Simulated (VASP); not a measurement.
Calculation: PBEsol GGA, VASP's PBE PAW potentials (set 64) (plane waves; VASP 6.6.1).

Input for VASP

### INCAR
```
# general
SYSTEM  = Mg2Sn
PREC    = Accurate
ENCUT   = 480
LREAL   = .False.
LASPH   = .True.   # aspherical one-centre terms

# electronic loop
EDIFF   = 1E-7
NELM    = 100   # most electronic steps
ALGO    = Normal
LMAXMIX = 4

# smearing
ISMEAR  = 1
SIGMA   = 0.1   # width (eV)

# functional
GGA     = PS   # PBEsol

# ions
ISIF    = 2   # forces and stress, cell fixed

# output
LWAVE   = .False.
LCHARG  = .False.
```

### KPOINTS
```
Automatic mesh
0
Gamma
8 8 8
0 0 0
```

**POSCAR**
```
Mg2Sn
1
   -0.0000000000     3.3714256251     3.3714256251
    3.3714256251    -0.0000000000     3.3714256251
    3.3714256251     3.3714256251     0.0000000000
Mg Sn
2 1
Direct
  0.2500000000   0.2500000000   0.2500000000
  0.7500000000   0.7500000000   0.7500000000
  0.0000000000   1.0000000000   1.0000000000
```

POTCAR, in this order: Mg Sn_d (PBE.64 set). Program: vasp_std.

Unless said otherwise, spin-orbit coupling is left out, though it shifts the bands of the heavy elements here.

**Question.** Estimate the energy per atom (σ→0), band gap (on the k-mesh).

**Answer.** 
The energy per atom (σ→0) comes out as -2.776 eV/atom. The band gap (on the k-mesh) is none (metal, semimetal or under 0.01 eV).

### OSZICAR
```
...
DAV:   7    -0.832850982112E+01    0.79021E-01   -0.23180E-01   899   0.335E+00    0.431E-01
DAV:   8    -0.832829328758E+01    0.21653E-03   -0.14570E-02   914   0.156E+00    0.160E-01
DAV:   9    -0.832825677883E+01    0.36509E-04   -0.12284E-03   929   0.470E-01    0.361E-02
DAV:  10    -0.832822834001E+01    0.28439E-04   -0.11866E-04   909   0.656E-02    0.155E-02
DAV:  11    -0.832823086623E+01   -0.25262E-05   -0.27586E-05   877   0.520E-02    0.107E-02
DAV:  12    -0.832823052143E+01    0.34480E-06   -0.13065E-06   919   0.155E-02    0.644E-03
DAV:  13    -0.832823045673E+01    0.64700E-07   -0.63820E-07   944   0.957E-03
   1 F= -.83282305E+01 E0= -.83284740E+01  d E =0.730516E-03
```

The compound is Mg2Sn in the antifluorite structure. It was relaxed first.
